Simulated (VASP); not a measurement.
Computed with LDA (Ceperley-Alder, Perdew-Zunger), VASP's LDA PAW potentials (set 64) (plane waves; VASP).

VASP ran on this input.

INCAR:
```
ISIF = 2
NEDOS = 601
ENCUT = 520
SYSTEM = SrTe
LREAL = .FALSE.   # projection in real space or not
LASPH = .TRUE.   # aspherical one-centre terms
LMAXMIX = 4   # l cut-off of mixed one-centre charges
PREC = Accurate
LORBIT = 11
ALGO = Normal
EDIFF = 1E-7   # SCF stop (eV)
ISMEAR = -5   # tetrahedra, Bloechl
NELM = 100   # most electronic steps
LCHARG = .TRUE.
LWAVE = .FALSE.
```

### KPOINTS
```
Automatic mesh
0
Gamma
8 8 8
0 0 0
```

File POSCAR:
```
SrTe
4.6217840
  0.0000000000   0.7071067175   0.7071067175
  0.7071067175   0.0000000000   0.7071067175
  0.7071067175   0.7071067175   0.0000000000
Sr Te
1 1
direct
  0.0000000000   0.0000000000   0.0000000000
  0.5000000000   0.5000000000   0.5000000000
```

POTCAR, in this order: Sr_sv Te (LDA.64 set). Program: vasp_std.

The run wrote:

File OUTCAR:
```
 ion  position               nearest neighbor table
   1  0.000  0.000  0.000-   2 3.27   2 3.27   2 3.27   2 3.27   2 3.27   2 3.27
   2  0.500  0.500  0.500-   1 3.27   1 3.27   1 3.27   1 3.27   1 3.27   1 3.27
  LATTYP: Found a face centered cubic cell.
 ALAT       =     6.5361890266
 Subroutine PRICEL returns:
 Original cell was already a primitive cell.
 Subroutine GETGRP returns: Found 48 space group operations
The static configuration has the point symmetry O_h .
The dynamic configuration has the point symmetry O_h .
 Subroutine INISYM returns: Found 48 space group operations
 Subroutine IBZKPT returns following result:
 Found     29 irreducible k-points:

 Following reciprocal coordinates:
            Coordinates               Weight
  0.000000  0.000000  0.000000      1.000000
  0.125000  0.000000  0.000000      8.000000
  0.250000  0.000000  0.000000      8.000000
  0.375000  0.000000  0.000000      8.000000
  0.500000  0.000000  0.000000      4.000000
  0.125000  0.125000  0.000000      6.000000
  0.250000  0.125000  0.000000     24.000000
  0.375000  0.125000  0.000000     24.000000
  0.500000  0.125000  0.000000     24.000000
...
```

**OSZICAR**
```
       N       E                     dE             d eps       ncg     rms          rms(c)
DAV:   1     0.725755922944E+02    0.72576E+02   -0.70735E+03   696   0.117E+03
DAV:   2    -0.502150331868E+01   -0.77597E+02   -0.72710E+02   856   0.209E+02
DAV:   3    -0.919457272813E+01   -0.41731E+01   -0.41436E+01   944   0.453E+01
DAV:   4    -0.939802024881E+01   -0.20345E+00   -0.20317E+00  1064   0.921E+00
DAV:   5    -0.940075970292E+01   -0.27395E-02   -0.27392E-02   912   0.115E+00    0.175E+01
DAV:   6    -0.928132895618E+01    0.11943E+00   -0.18846E-01   832   0.260E+00    0.105E+01
DAV:   7    -0.926301961680E+01    0.18309E-01   -0.19277E-01   988   0.298E+00    0.782E-01
DAV:   8    -0.925942631786E+01    0.35933E-02   -0.26152E-02   840   0.830E-01    0.256E-01
DAV:   9    -0.925954834521E+01   -0.12203E-03   -0.87398E-04   904   0.230E-01    0.757E-02
DAV:  10    -0.925957073531E+01   -0.22390E-04   -0.59121E-05  1056   0.515E-02    0.229E-02
DAV:  11    -0.925957341265E+01   -0.26773E-05   -0.33761E-06   888   0.145E-02    0.111E-02
DAV:  12    -0.925957342713E+01   -0.14476E-07   -0.35279E-07  1004   0.345E-03
   1 F= -.92595734E+01 E0= -.92595734E+01  d E =0.000000E+00
```

OUTCAR:
```
------------------------ aborting loop because EDIFF is reached ----------------------------------------
  FORCE on cell =-STRESS in cart. coord.  units (eV):
  Direction    XX          YY          ZZ          XY          YZ          ZX
  --------------------------------------------------------------------------------------
  Total       -0.0037486     -0.0037486     -0.0037486      0.0000000     -0.0000000      0.0000000
  in kB       -0.0860329     -0.0860329     -0.0860329      0.0000000     -0.0000000      0.0000000
  external PRESSURE =      -0.0860329 kB  Pullay stress =       0.0000000 kB
  volume of cell :       69.81
      direct lattice vectors                 reciprocal lattice vectors
     0.000000000  3.268094513  3.268094513    -0.152994351  0.152994351  0.152994351
     3.268094513  0.000000000  3.268094513     0.152994351 -0.152994351  0.152994351
     3.268094513  3.268094513  0.000000000     0.152994351  0.152994351 -0.152994351
 POSITION                                       TOTAL-FORCE (eV/Angst)
 -----------------------------------------------------------------------------------
      0.00000      0.00000      0.00000         0.000000      0.000000      0.000000
      3.26809      3.26809      3.26809        -0.000000     -0.000000     -0.000000
 -----------------------------------------------------------------------------------
    total drift:                                0.000000      0.000000      0.000000
  FREE ENERGIE OF THE ION-ELECTRON SYSTEM (eV)
  ---------------------------------------------------
  free  energy   TOTEN  =        -9.2595734271 eV

  energy  without entropy=       -9.2595734271  energy(sigma->0) =       -9.25957343

 total charge

# of ion       s       p       d       tot
------------------------------------------
    1        2.013   5.769   0.217   7.999
    2        1.345   2.167   0.005   3.517
--------------------------------------------------
tot          3.358   7.936   0.223  11.516
```
(Selected blocks of OUTCAR.)

File OUTCAR:
```
 val. band max:        3.1198344150   @ k =   0.0000   0.0000   0.0000

 cond. band min:       4.5361298764   @ k =   0.5000   0.5000   0.0000


 Fermi energy:         3.1411344162

 k-point     1 :       0.0000    0.0000    0.0000
  band No.  band energies     occupation
      1     -31.2466      2.00000
      2     -13.3571      2.00000
      3     -13.3571      2.00000
      4     -13.3571      2.00000
      5      -7.1067      2.00000
      6       3.1198      2.00000
      7       3.1198      2.00000
      8       3.1198      2.00000
      9       6.0147      0.00000
     10       6.2006      0.00000
     11       6.2006      0.00000
     12       6.2006      0.00000

 k-point     2 :       0.1250    0.0000    0.0000
  band No.  band energies     occupation
      1     -31.2457      2.00000
      2     -13.3842      2.00000
      3     -13.3581      2.00000
      4     -13.3581      2.00000
      5      -7.0045      2.00000
      6       2.3774      2.00000
      7       2.8550      2.00000
      8       2.8550      2.00000
      9       6.1329      0.00000
     10       6.4249      0.00000
     11       6.4249      0.00000
     12       6.9399      0.00000

 k-point     3 :       0.2500    0.0000    0.0000
  band No.  band energies     occupation
      1     -31.2434      2.00000
      2     -13.4477      2.00000
      3     -13.3605      2.00000
      4     -13.3605      2.00000
      5      -6.7459      2.00000
      6       1.2166      2.00000
      7       2.3683      2.00000
      8       2.3683      2.00000
      9       6.2151      0.00000
     10       6.9873      0.00000
     11       6.9873      0.00000
     12       8.4159      0.00000

 k-point     4 :       0.3750    0.0000    0.0000
  band No.  band energies     occupation
      1     -31.2412      2.00000
      2     -13.5089      2.00000
      3     -13.3630      2.00000
      4     -13.3630      2.00000
      5      -6.4649      2.00000
      6       0.3454      2.00000
...
```

Unless said otherwise, spin-orbit coupling is left out, though it shifts the bands of the heavy elements here.

The compound is SrTe in the rock salt structure. It was relaxed first, which changed the volume by -5 %.
